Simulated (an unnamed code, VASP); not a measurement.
**TiSeS in two plane-wave programs**

Aim: how closely do two programs agree when they are given the same cell, functional and k mesh? The cell is taken from a series of runs on this material, whose earlier steps may have relaxed, scaled, displaced or heated it; both programs get it as it stands.

Calculated with the unnamed code; plane waves, with VASP 6.6.1 beside it; PBEsol.

### Step 1. Starting point

The cell holds 3 atoms: 1 Ti, 1 S and 1 Se. Its edges and angles: a = 3.308 Å, b = 3.308 Å, c = 30.000 Å, α = 90.0°, β = 90.0°, γ = 120.0°. Vacuum lies along c.

Structure file:

```cif
data_structure
_symmetry_space_group_name_H-M 'P 1'
_symmetry_Int_Tables_number 1
_cell_length_a 3.3076
_cell_length_b 3.3076
_cell_length_c 30.0000
_cell_angle_alpha 90.000
_cell_angle_beta 90.000
_cell_angle_gamma 120.000
_cell_volume 284.24
loop_
_atom_site_label
_atom_site_type_symbol
_atom_site_fract_x
_atom_site_fract_y
_atom_site_fract_z
_atom_site_occupancy
Ti1 Ti 0.00000 0.00000 0.33522 1
S2 S 0.33333 0.66667 0.38174 1
Se3 Se 0.66667 0.33333 0.27970 1
```

### Step 2. The unnamed code: zone-centre phonons, PBEsol

The unnamed code runs on its PAW soft_1 files.

Second derivatives magnify differences that forces hide, and they need a tight electronic threshold.

The input, input.yaml:

```yaml
crystal:
  lattice:
    - [3.3076470199, 0.0, 0.0]
    - [-1.65382351, 2.8645063459, 0.0]
    - [0.0, 0.0, 30.0]
  atoms:
    - { symbol: Ti, position: [0.0, 0.0, 0.3352241253] }
    - { symbol: S, position: [0.3333333333, 0.6666666667, 0.3817394008] }
    - { symbol: Se, position: [0.6666666667, 0.3333333333, 0.2797031406] }
  periodic: [true, true, false]
kpoints:
  mp_grid: { grid: [15, 15, 1] }
hamiltonian:
  xc: pbesol
  pseudopotentials: { kind: paw, paw: { folder: soft_1 }, xc_functional: pbe }
scf:
  occupations: { method: methfessel_paxton, width: 0.2 }
output:
  eigenvalues: true
phonons:
  method: dfpt
```

Run with:

```console
dft run input.yaml --threads 8 --pin off --max-ram 16384MiB --backend cpu --events-out ev --progress --plain --runs-dir out
```

Numbers of over 12 decimals in the logs are rounded to 6 here.

The log of the run:

```text
Engine: dft, x86_64-unknown-linux-gnu
Pseudopotentials: kind: paw
Pseudopotential: Ti, paw, valence charge 12, recommended cutoff 420 eV (normal), soft_1/Ti.paw
Pseudopotential: S, paw, valence charge 6, recommended cutoff 420 eV (normal), soft_1/S.paw
Pseudopotential: Se, paw, valence charge 16, recommended cutoff 420 eV (normal), soft_1/Se.paw
Functional definition: PBEsol
  exchange = pbesol_x
  correlation = pbesol_c
Crystal: 3 atoms, lattice volume = 284.243 Å³
Basis set: ecut = 420 eV, 5633 PW (Γ), exchange–correlation on 48×48×432 points (8 copies of the dense FFT grid, shifted against one another)
Bands: 21, of which v1, the nominal top of the filled ones, is band 17 counted from 1 (16 counted from 0)
Symmetry: 6 space group operations
k-points: 64 of 225 (irreducible under 2 space group operations, time reversal used)
Non-local potential: Ti, projectors of the file, l = 0: 3, l = 1: 2, l = 2: 3, l = 3: 1
Non-local potential: S, projectors of the file, l = 0: 2, l = 1: 2, l = 2: 1
Non-local potential: Se, projectors of the file, l = 0: 2, l = 1: 2, l = 2: 3, l = 3: 1
PAW form: soft (Blöchl's): semilocal exchange-correlation on the pseudo side does not see the compensation charge
PAW frozen core: Ti, regenerated for the run's functional, and the local potential with it (the file was generated under x = pbe(κ = 0.804, μ = 0.219515), c = pbe(β = 0.066725))
PAW frozen core: S, regenerated for the run's functional, and the local potential with it (the file was generated under x = pbe(κ = 0.804, μ = 0.219515), c = pbe(β = 0.066725))
PAW frozen core: Se, regenerated for the run's functional, and the local potential with it (the file was generated under x = pbe(κ = 0.804, μ = 0.219515), c = pbe(β = 0.066725))
PAW one-centre angular grid: Ti, 590 points (default); XC on 64 Gauss nodes
PAW one-centre angular grid: S, 110 points (default); XC on 64 Gauss nodes
PAW one-centre angular grid: Se, 590 points (default); XC on 64 Gauss nodes
Initial density: superposition of atomic densities (neutral atoms: chi_scale 0, normalization atom)
Initial wavefunctions: pseudopotential atomic-orbital guess
Functional: x = pbesol(κ = 0.804, μ = 0.123457), c = pbesol(β = 0.046)
SCF iter   1: F=—  HF=-8787.365933 eV  |F-HF|=—  |Δ(HF+E_count)|=         —  Δρ=2.36e-2  dr2=2.38e0  ethr=3.10e-3  ⟨swp⟩=15.4  Hψ=11440  notcnv=0
preconditioner: auto → LDOS  [metal: Δε(μ)=0.124 eV  Ē_g=7.692 eV  σ=0.200 eV  W_gap=0.46  n_scr=18 (ndim 8)  ℏωp=8.8 eV  f_vac=0.763  D(μ)=0.74/eV (n_scr^D=6)  β→1.0]
SCF iter   2: F=—  HF=-8787.788143 eV  |F-HF|=—  |Δ(HF+E_count)|=   4.22e-1  S|Δr|=    0.00e0  Δρ=2.41e-2  dr2=4.48e0  ethr=3.10e-3  ⟨swp⟩=4.2  Hψ=3999  notcnv=0
SCF iter   3: F=—  HF=-8786.665511 eV  |F-HF|=—  |Δ(HF+E_count)|=    1.12e0  S|Δr|=    0.00e0  Δρ=3.92e-3  dr2=5.30e-2  ethr=3.10e-3  ⟨swp⟩=5.0  Hψ=4125  notcnv=0
SCF iter   4: F=—  HF=-8786.658240 eV  |F-HF|=—  |Δ(HF+E_count)|=   7.27e-3  S|Δr|=    0.00e0  Δρ=1.54e-3  dr2=2.27e-2  ethr=1.56e-4  ⟨swp⟩=3.6  Hψ=3611  notcnv=0
SCF iter   5: F=—  HF=-8786.655163 eV  |F-HF|=—  |Δ(HF+E_count)|=   3.08e-3  S|Δr|=    0.00e0  Δρ=3.30e-4  dr2=2.62e-4  ethr=6.68e-5  ⟨swp⟩=3.0  Hψ=2013  notcnv=0
SCF iter   6: F=—  HF=-8786.655120 eV  |F-HF|=—  |Δ(HF+E_count)|=   4.27e-5  S|Δr|=    0.00e0  Δρ=2.08e-4  dr2=3.06e-4  ethr=7.70e-7  ⟨swp⟩=4.1  Hψ=2962  notcnv=0
SCF iter   7: F=—  HF=-8786.655089 eV  |F-HF|=—  |Δ(HF+E_count)|=   3.11e-5  S|Δr|=    0.00e0  Δρ=3.80e-5  dr2=8.38e-6  ethr=7.70e-7  ⟨swp⟩=2.1  Hψ=1639  notcnv=0
SCF iter   8: F=—  HF=-8786.655088 eV  |F-HF|=—  |Δ(HF+E_count)|=   3.41e-7  S|Δr|=    0.00e0  Δρ=9.20e-6  dr2=3.09e-7  ethr=2.46e-8  ⟨swp⟩=3.1  Hψ=2525  notcnv=0
SCF iter   9: F=—  HF=-8786.655089 eV  |F-HF|=—  |Δ(HF+E_count)|=   1.72e-7  S|Δr|=    0.00e0  Δρ=2.94e-6  dr2=3.04e-8  ethr=9.07e-10  ⟨swp⟩=3.2  Hψ=2781  notcnv=0
SCF iter  10: F=—  HF=-8786.655089 eV  |F-HF|=—  |Δ(HF+E_count)|=   9.20e-8  S|Δr|=    0.00e0  Δρ=7.73e-7  dr2=2.77e-9  ethr=8.94e-11  ⟨swp⟩=3.9  Hψ=3299  notcnv=0
SCF iter  11: F=—  HF=-8786.655089 eV  |F-HF|=—  |Δ(HF+E_count)|=   3.38e-9  S|Δr|=    0.00e0  Δρ=1.32e-7  dr2=7.81e-11  ethr=8.14e-12  ⟨swp⟩=2.6  Hψ=2512  notcnv=0
SCF iter  12: F=—  HF=-8786.655089 eV  |F-HF|=—  |Δ(HF+E_count)|=   1.12e-9  S|Δr|=    0.00e0  Δρ=4.67e-8  dr2=1.06e-11  ethr=1.00e-12  ⟨swp⟩=15.0  Hψ=10814  notcnv=0
SCF iter  13: F=-8786.655089 eV  HF=-8786.655089 eV  |F-HF|=1.16e-10  |Δ(HF+E_count)|=  3.51e-10  S|Δr|=    0.00e0  Δρ=1.73e-8  dr2=8.87e-13  ethr=1.00e-12  ⟨swp⟩=8.4  Hψ=7005  notcnv=0
SCF 1 converged in 13 iterations: F = -8786.655089 eV  dr2 = 8.87e-13
  greatest PAW one-centre occupation: 1.000 electrons in one spin orbital (limit 2), on the Se atom at site 2 (counted from 0), in its partial waves of l = 2
DFPT response loops at Γ: preconditioner auto → none (partly filled bands, converged f_vac=0.772); β = 0.50; Broyden in place of MSR1
SCF converged after 13 iterations
Stability not checked: this state was not tested for a lower state beside it, because cold or Methfessel-Paxton smearing, or corrected tetrahedra, fill the levels in a way that the test cannot read (fill_not_monotonic; see scf.lower_state_search)
Free energy (F): -8786.655089 eV
Harris-Foulkes:  -8786.655089 eV  (|F-HF|=1.16e-10)
Internal energy: -8786.656839 eV  (E = F + TS)
E sigma→0 (E₀):  -8786.655526 eV
Entropy (-TS):   0.001751 eV (0.584 meV/atom)
Fermi energy:    -5.359365 eV
Step filling:    the computed levels leave a gap of 0.0000 eV = 0.0 smearing widths at the electron count; against every level under it full and every level over it empty, smearing changes F+E_penalty+E_count by +0.710 meV and its σ→0 estimate by +0.272 meV
--- Per-component energies (eV) ---
  E_band       = -1056.104595
  E_kinetic    = 498.383386
  E_local      = -70433.866643  (includes V_loc(G=0)·N_el)
  E_nonlocal   = -256.811154
  E_hartree    = 34913.419318
  E_xc         = -289.082241
  E_vxc        = -319.493632  (∫ρ·V_xc dr)
  E_paw        = -3695.115295  (= ΣΔE_a)
  E_vpaw       = -371.154738  (= ΣTr[D̂ρ^β])
  E_aug_tail   = -0.000444  (compensation charges beyond the density's cutoff)
  E_ewald      = 30475.206448
  E_core_change = 1.209786  (= ΣΔE_core)
  E_smearing   = 0.001751  (= −TS)
  E_closure    = -0.000000  (closes the sum)
  Σ components = -8786.655089   (vs F -8786.655089, Δ=0.00e0)
--- Band table (eV; the first three rows and the last of 64) ---
  k-point 0: bands = [... 13 lower, -7.7494, -7.3261, -4.7242, -4.7242, -4.5419, -4.5419, -4.4821, -1.4456]
  k-point 1: bands = [... 13 lower, -7.7367, -7.0703, -5.3408, -5.1064, -4.6072, -4.1818, -4.1268, -1.7200]
  k-point 2: bands = [... 13 lower, -7.7099, -6.8404, -6.2980, -5.5271, -4.6978, -3.8878, -3.8320, -2.1802]
  k-point 63: bands = [... 13 lower, -8.4982, -8.4261, -7.8165, -7.2612, -4.3970, -3.8613, -3.2059, -2.4842]
--- Phonons (Γ-DFPT): 6 representative perturbations + reference, on 64 of 225 k-points (Σ response iterations 25) ---
  k mesh reduced under 2 symmetry operations, with k and −k counted as one. Each operation leaves every solved perturbation unchanged. A smaller set is not used because it would not reduce the number of displacements times k-points to solve
  ASR residual: 7.735e-5 → 0.000e0 eV/Å²; symmetrization residual: 1.880e-5 eV/Å²
  ASR residual per site (eV/Å²): 7.74e-5 1.04e-5 2.87e-5
  Γ frequencies (cm⁻¹): 0.00 0.00 0.00 142.72 142.72 251.50 251.50 251.95 397.16
  non-analytic LO–TO correction: not included (Born effective charges unavailable; polar crystals: no LO–TO splitting at Γ)
```

The job ended after 34 s (8 threads of Intel Xeon Platinum 8581C at 2.10GHz (Emerald Rapids), shared host; peak memory 1.8 GiB).

(Continued in part 2 of 2.)

[Lines on the potential files, build, host, timing and source positions are cut from VASP's logs without a mark.]

[Logs are printed without paths, hosts, clocks, repeated set-up lines and the standing remarks that a program may print on its own settings, such as how far it seeks lower states.]

[Hosts, paths, dates, database ids (printed as entryN), source tags and the programs' standing remarks are cut or masked in the printed files.]

[VASP runs that did not converge can be left out without a line of their own.]
